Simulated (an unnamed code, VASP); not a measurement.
**Te2Pt: VASP beside the unnamed code**

Wanted: the spread between two codes on one cell, functional and k mesh. Of the first pair: The structure shown is the start of the unnamed-code relaxation below; VASP solves that cell, so the two are compared at the walk's first step.

Method: plane waves, with VASP 6.6.1 beside it; PBEsol, in the unnamed code.

## Step 1: Starting point

The cell holds 3 atoms: 1 Pt and 2 Te. Its edges and angles: a = 4.018 Å, b = 4.018 Å, c = 30.559 Å, α = 90.0°, β = 90.0°, γ = 120.0°. Vacuum lies along c. The height across the vacuum is the one that the program set for its solve, not the one typed.

## Step 2: unnamed code: relaxation, PBEsol

The unnamed code runs on its default PAW (the set named soft_2) files.

The two programs are compared at the cell with which this relaxation starts, whose forces are those of its first step.

input.yaml

```yaml
crystal:
  lattice:
    - [4.018, 0.0, 0.0]
    - [-2.009, 3.4796900724, 0.0]
    - [0.0, 0.0, 19.3796204915]
  atoms:
    - { symbol: Pt, position: [0.0, 0.0, 0.5] }
    - { symbol: Te, position: [0.3333333333, 0.6666666667, 0.5871952186] }
    - { symbol: Te, position: [0.6666666667, 0.3333333333, 0.4128047814] }
  periodic: [true, true, false]
kpoints:
  mp_grid: { grid: [6, 6, 1] }
hamiltonian:
  xc: pbesol
scf:
  occupations: { method: fermi_dirac, width: 0.02 }
relax:
  f_tol: 0.01
  max_steps: 80
  cell: {}
```

The run is started by

```bash
dft run input.yaml --threads 8 --pin off --max-ram 14745MiB --backend cpu --events-out ev --progress --plain --runs-dir out
```

Numbers of over 12 decimals in the logs are rounded to 6 here.

The log of the run:

```text
Warning: crystal.periodic: the lattice vector that does not repeat stood 0.000° off the slab's normal, 19.380 Å along it as the deck builds it. The run solves the slab on a vector along the normal, 30.559 Å long, with every atom where it was (on the deck's vector they left 16.00 Å outside them, and the widest stretch free of ions among them is 1.69 Å). A fractional position that the run reports is one of the run's ce [...]
crystal.periodic: the lattice vector that does not repeat stood 0.000° off the slab's normal, 19.380 Å along it as the deck builds it. The run solves the slab on a vector along the normal, 30.559 Å long, with every atom where it was (on the deck's vector they left 16.00 Å outside them, and the widest stretch free of ions among them is 1.69 Å). A fractional position that the run reports is one of the run's cell, which [...]
Engine: dft, aarch64-unknown-linux-gnu
Pseudopotentials: kind: paw
Pseudopotential: Pt, paw, valence charge 18, recommended cutoff 420 eV (normal), Pt.paw
Pseudopotential: Te, paw, valence charge 16, recommended cutoff 420 eV (normal), Te.paw
Functional definition: PBEsol
  exchange = pbesol_x
  correlation = pbesol_c
Crystal: 3 atoms, lattice volume = 427.261 Å³
Basis set: ecut = 420 eV, 8407 PW (Γ), exchange–correlation on 54×54×432 points (8 copies of the dense FFT grid, shifted against one another)
Bands: 30, of which v1, the nominal top of the filled ones, is band 25 counted from 1 (24 counted from 0)
Symmetry: 12 space group operations
Space group: P-3m1 (ITA 164), of the structure as read, at distance tolerance 7.5e-5 Å
k-points: 7 of 36
Non-local potential: Pt, projectors of the file, l = 0: 3, l = 1: 2, l = 2: 2, l = 3: 1
Non-local potential: Te, projectors of the file, l = 0: 2, l = 1: 2, l = 2: 2, l = 3: 2
PAW form: soft (Blöchl's): semilocal exchange-correlation on the pseudo side does not see the compensation charge
PAW frozen core: Pt, regenerated for the run's functional, and the local potential with it (the file was generated under x = pbe(κ = 0.804, μ = 0.219515), c = pbe(β = 0.066725))
PAW frozen core: Te, regenerated for the run's functional, and the local potential with it (the file was generated under x = pbe(κ = 0.804, μ = 0.219515), c = pbe(β = 0.066725))
PAW one-centre angular grid: Pt, 590 points (default); XC on 64 Gauss nodes
PAW one-centre angular grid: Te, 590 points (default); XC on 64 Gauss nodes
Initial density: superposition of atomic densities (neutral atoms: chi_scale 0, normalization atom), corrected by the library's trained network
Initial wavefunctions: pseudopotential atomic-orbital guess
Functional: x = pbesol(κ = 0.804, μ = 0.123457), c = pbesol(β = 0.046)
SCF iter   1: F=—  HF=-26186.763859 eV  |F-HF|=—  |Δ(HF+E_count)|=         —  Δρ=3.29e-3  dr2=6.05e-2  ethr=1.77e-3  ⟨swp⟩=14.4  Hψ=1389  notcnv=0
[...]
SCF iter   4: F=—  HF=-26187.717030 eV  |F-HF|=—  |Δ(HF+E_count)|=   1.31e-3  Δρ=2.93e-4  dr2=3.66e-4  ethr=1.74e-5  ⟨swp⟩=3.0  Hψ=369  notcnv=0  defer=1
SCF iter   5: F=—  HF=-26187.717000 eV  |F-HF|=—  |Δ(HF+E_count)|=   2.95e-5  Δρ=8.05e-5  dr2=2.33e-5  ethr=7.32e-7  ⟨swp⟩=3.6  Hψ=445  notcnv=0  defer=3
SCF iter   6: F=—  HF=-26187.717111 eV  |F-HF|=—  |Δ(HF+E_count)|=   1.10e-4  Δρ=2.16e-5  dr2=3.23e-6  ethr=4.67e-8  ⟨swp⟩=3.7  Hψ=447  notcnv=0  defer=3
SCF iter   7: F=-26187.717111 eV  HF=-26187.717111 eV  |F-HF|=1.10e-7  |Δ(HF+E_count)|=   2.31e-7  Δρ=3.84e-6  dr2=7.84e-8  ethr=6.00e-10  ⟨swp⟩=5.7  Hψ=1166  notcnv=0
SCF 3 converged in 7 iterations: F = -26187.717111 eV  dr2 = 7.84e-8
relax step   3: F+E_penalty+E_count = -26187.71711108 eV  Δ(F+E_penalty+E_count) = -1.061e-1 eV  max|allowed force component| = 8.751e-1 eV/Å  Δτ_max = 0.1783 Å  P = +2.769 N/m  Ω = 413.408 Å³  energy of the carried Pulay correction = +5.484e-4 eV  fix = [c, alpha, beta]  reactions: c +0.000 N/m  (7 SCF iters, dr2 threshold 3.00e-7 eV, accepted)
[...]
relax step   4: F+E_penalty+E_count = -26187.77908466 eV  Δ(F+E_penalty+E_count) = -6.197e-2 eV  max|allowed force component| = 1.144e-1 eV/Å  Δτ_max = 0.0694 Å  P = -0.368 N/m  Ω = 418.286 Å³  energy of the carried Pulay correction = +3.532e-4 eV  fix = [c, alpha, beta]  reactions: c -0.000 N/m  (7 SCF iters, dr2 threshold 3.00e-7 eV, accepted)
[...]
relax step   5: F+E_penalty+E_count = -26187.78033748 eV  Δ(F+E_penalty+E_count) = -1.253e-3 eV  max|allowed force component| = 8.343e-3 eV/Å  Δτ_max = 0.0079 Å  P = -0.037 N/m  Ω = 417.671 Å³  energy of the carried Pulay correction = +3.777e-4 eV  fix = [c, alpha, beta]  reactions: c -0.000 N/m  (5 SCF iters, dr2 threshold 3.00e-7 eV, accepted)
[...]
relax step   6: F+E_penalty+E_count = -26187.77989633 eV  Δ(F+E_penalty+E_count) = +4.411e-4 eV  max|allowed force component| = 8.339e-3 eV/Å  Δτ_max = 0.0000 Å  P = -0.034 N/m  Ω = 417.671 Å³  fix = [c, alpha, beta]  reactions: c -0.000 N/m  stress off target by 3.41e-2 N/m on what of the cell is left free  SCF on the basis re-selected at this cell (its energy is not comparable with the rows above)  (7 SCF iters)
basis re-selected at this cell: Δ(F+E_penalty+E_count) = +4.411e-4 eV, ΔP = +0.003 N/m vs the last step (what re-selecting the basis moved, of the pressure what is left beyond the Pulay correction that the steps carried, after the strain that the cell walked since its last selection, with what the two solves' SCF thresholds leave and, on support functions, any second-order correction that the steps lacked; it is no m [...]
SCF converged after 7 iterations
Free energy (F): -26187.779896 eV
Harris-Foulkes:  -26187.779896 eV  (|F-HF|=9.09e-11)
Internal energy: -26187.779896 eV  (E = F + TS)
E sigma→0 (E₀):  -26187.779896 eV
Fermi energy:    -4.308652 eV
--- Per-component energies (eV) ---
  E_band       = -1599.237725
  E_kinetic    = 1001.351976
  E_local      = -107890.990670  (includes V_loc(G=0)·N_el)
  E_nonlocal   = -413.607525
  E_hartree    = 53634.203959
  E_xc         = -507.635109
  E_vxc        = -511.447376  (∫ρ·V_xc dr)
  E_paw        = -18486.490360  (= ΣΔE_a)
  E_vpaw       = -1052.951814  (= ΣTr[D̂ρ^β])
  E_aug_tail   = -0.000178  (compensation charges beyond the density's cutoff)
  E_ewald      = 46474.351399
  E_core_change = 1.036612  (= ΣΔE_core)
  E_smearing   = -0.000000  (= −TS)
  E_closure    = 0.000000  (closes the sum)
  Σ components = -26187.779896   (vs F -26187.779896, Δ=0.00e0)
--- Forces (eV/Å), atoms counted from 1 ---
  atom   1  Pt    -0.00000000     0.00000000     0.00000000
  atom   2  Te     0.00000000     0.00000000    -0.00833896
  atom   3  Te     0.00000000    -0.00000000     0.00833896
  max |Σ_I F_I| component: 4.21e-29 eV/Å
--- 2D stress c σ (N/m, compression-positive) ---
       -0.034077       0.000000      -0.000000
        0.000000      -0.034077      -0.000000
       -0.000000      -0.000000      -0.000000
  P = ½ c Tr σ = -0.0341 N/m
--- Relaxed structure (5 steps of the walk, 5 accepted, 1 SCFs on fresh bases) ---
  F+E_penalty+E_count = -26187.77989633 eV   max|allowed force component| = 8.339e-3 eV/Å   (the final SCF, on the basis selected at the relaxed cell)
  cell:  # Å, volume = 417.6706 Å³
    - [3.972651, 0, 0]
    - [-1.986325, 3.440416, 0]
    - [0, 0, 30.559241]
  atoms:
    - { symbol: Pt, position: [0, 0, 0.317083] }
    - { symbol: Te, position: [0.333333, 0.666667, 0.362068] }
    - { symbol: Te, position: [0.666667, 0.333333, 0.272098] }
```

The job ended after 4.2 s (8 threads of Arm Neoverse V2, shared host; peak memory 0.82 GiB).

In the SCF lines HF is the Harris–Foulkes energy and dr2 the Hartree energy of the density residual, in eV; the loop may stop once dr2 is under the threshold and the program's other checks hold. Hψ counts applications of the Hamiltonian.

## Step 3: VASP: single point, PBEsol, start cell, pair 1

The same cell, functional, mesh and smearing now go to VASP, with its own data sets.

Lines of VASP's logs that name or quote its potential files are left out.

INCAR

```
SYSTEM = Te2Pt
PREC = Accurate
ENCUT = 400
EDIFF = 1E-06
NELM = 120
ISMEAR = -1
SIGMA = 0.02
LREAL = .FALSE.
ALGO = Normal
GGA = PS
NBANDS = 17
LASPH = .TRUE.
LORBIT = 11
LWAVE = .FALSE.
LCHARG = .FALSE.
ISIF = 2
LDIPOL = .TRUE.
IDIPOL = 3
DIPOL = 0.5 0.5 0.317
LVHAR = .TRUE.
GGA_COMPAT = .FALSE.
EFERMI = MIDGAP
NELMDL = -8
```

POSCAR

```
Te2Pt
1.0
    4.0180000000      0.0000000000      0.0000000000
   -2.0090000000      3.4796900000      0.0000000000
    0.0000000000      0.0000000000     30.5592410000
Pt Te
1 2
Direct
    0.0000000000      0.0000000000      0.3170828097
    0.3333332854      0.6666665709      0.3723790129
    0.6666667146      0.3333334291      0.2617866065
```

KPOINTS

```
Automatic mesh
0
Gamma
6 6 1
0 0 0
```

PAW data sets: Pt and Te (PBE family, release 64).

The run is started by

```bash
mpirun -np 1 vasp_std
```

The log of the run:

```text
[banner, memory and clock lines left out]
running    1 mpi-ranks, on    1 nodes
 distrk:  each k-point on    1 cores,    1 groups
 distr:  one band on    1 cores,    1 groups

 POSCAR found type information on POSCAR PtTe
 POSCAR found :  2 types and       3 ions
|                                                                             |
|               ----> ADVICE to this user running VASP <----                  |
|                                                                             |
|     You enforced a specific xc type in the INCAR file but a different       |
|     [... a line on the potential file left out ...]
|     I HOPE YOU KNOW WHAT YOU ARE DOING!                                     |
|                                                                             |

 LDA part: xc-table for (Slater+PW92), standard interpolation
 POSCAR, INCAR and KPOINTS ok, starting setup
 FFT: planning ... GRIDC
 FFT: planning ... GRID_SOFT
 FFT: planning ... GRID
 WAVECAR not read
 entering main loop
       N       E                     dE             d eps       ncg     rms          rms(c)
DAV:   1     0.141050874586E+03    0.14105E+03   -0.55153E+03   238   0.710E+02
DAV:   2     0.314401897744E+01   -0.13791E+03   -0.12989E+03   384   0.132E+02
DAV:   3    -0.141877090316E+02   -0.17332E+02   -0.17092E+02   302   0.584E+01
DAV:   4    -0.145301660571E+02   -0.34246E+00   -0.34197E+00   323   0.991E+00
DAV:   5    -0.145357258798E+02   -0.55598E-02   -0.55596E-02   369   0.126E+00
DAV:   6    -0.145357892878E+02   -0.63408E-04   -0.63408E-04   353   0.102E-01
DAV:   7    -0.145357915909E+02   -0.23031E-05   -0.23028E-05   369   0.175E-02
DAV:   8    -0.145357916305E+02   -0.39691E-07   -0.39741E-07   287   0.187E-03    0.906E+00
DAV:   9    -0.141945393124E+02    0.34125E+00   -0.29890E+00   242   0.144E+01    0.584E+00
DAV:  10    -0.140015372241E+02    0.19300E+00   -0.11427E+00   268   0.975E+00    0.265E+00
DAV:  11    -0.139344212994E+02    0.67116E-01   -0.13985E-01   319   0.313E+00    0.780E-01
DAV:  12    -0.139304114623E+02    0.40098E-02   -0.30253E-02   310   0.126E+00    0.323E-01
DAV:  13    -0.139301649899E+02    0.24647E-03   -0.24680E-03   301   0.280E-01    0.120E-01
DAV:  14    -0.139300560896E+02    0.10890E-03   -0.24503E-04   320   0.109E-01    0.105E-01
DAV:  15    -0.139300982392E+02   -0.42150E-04   -0.71719E-05   292   0.526E-02    0.371E-02
DAV:  16    -0.139301021379E+02   -0.38988E-05   -0.11164E-04   293   0.423E-02    0.205E-02
DAV:  17    -0.139302013878E+02   -0.99250E-04   -0.15924E-05   260   0.186E-02    0.936E-03
DAV:  18    -0.139302806839E+02   -0.79296E-04   -0.24113E-05   268   0.227E-02    0.107E-02
DAV:  19    -0.139303251641E+02   -0.44480E-04   -0.43560E-06   262   0.813E-03    0.384E-03
DAV:  20    -0.139303427284E+02   -0.17564E-04   -0.99148E-07   245   0.658E-03    0.242E-03
DAV:  21    -0.139303676782E+02   -0.24950E-04   -0.99595E-07   218   0.284E-03    0.175E-03
DAV:  22    -0.139303695367E+02   -0.18586E-05   -0.70386E-08   258   0.128E-03    0.691E-04
DAV:  23    -0.139303754069E+02   -0.58702E-05   -0.14073E-07   227   0.124E-03    0.455E-04
DAV:  24    -0.139303762317E+02   -0.82477E-06   -0.85042E-09   264   0.392E-04
   1 F= -.13930376E+02 E0= -.13930169E+02  d E =-.414576E-03
```

[end of part 1 of 2]

[Lines on the potential files, build, host, timing and source positions are cut from VASP's logs without a mark.]

[Logs are printed without paths, hosts, clocks, repeated set-up lines and the standing remarks that a program may print on its own settings, such as how far it seeks lower states.]

[Hosts, paths, dates, database ids (printed as entryN), source tags and the programs' standing remarks are cut or masked in the printed files.]

[VASP runs that did not converge can be left out without a line of their own.]
